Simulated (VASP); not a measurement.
# ZrSi (relaxed from the zinc blende structure, space group F-43m): computed properties

The numbers are results of PBE GGA, VASP's PBE PAW potentials (set 64) (plane waves; VASP), not measurements.

| Item | Value |
|---|---|
| space group | F-43m (216) |
| cell | a = 6.090 Å, b = 6.090 Å, c = 6.090 Å, α = 90.00°, β = 90.00°, γ = 90.00° |
| volume per atom | 28.23 Å^3/atom |
| band gap (over mesh and band path) | 0.03 eV |
| smallest direct gap (over mesh and band path) | 0.04 eV |
| density | 3.51 g/cm³ |

```cif
data_SiZr
_chemical_formula_sum 'Zr1 Si1'
_space_group_name_H-M_alt 'P 1'
_space_group_IT_number 1
_cell_length_a 4.30600
_cell_length_b 4.30600
_cell_length_c 4.30600
_cell_angle_alpha 60.000
_cell_angle_beta 60.000
_cell_angle_gamma 60.000
loop_
_space_group_symop_operation_xyz
  'x, y, z'
loop_
_atom_site_label
_atom_site_type_symbol
_atom_site_fract_x
_atom_site_fract_y
_atom_site_fract_z
_atom_site_occupancy
Zr1 Zr 0.00000 0.00000 0.00000 1
Si1 Si 0.25000 0.25000 0.25000 1
```

The structure was generated: ZrSi was put into the zinc blende type (F-43m), which need not be its known phase. It was relaxed first, which changed the volume by -22 %. Symmetry was kept, so distortions that lower it aren't found. The gaps are the smallest at the sampled k-points (8 × 8 × 8 mesh and band path). Both band edges lie close together on the line W–X, where bands may cross between these points, so gaps this small don't show that the cell is a semiconductor rather than a semimetal.
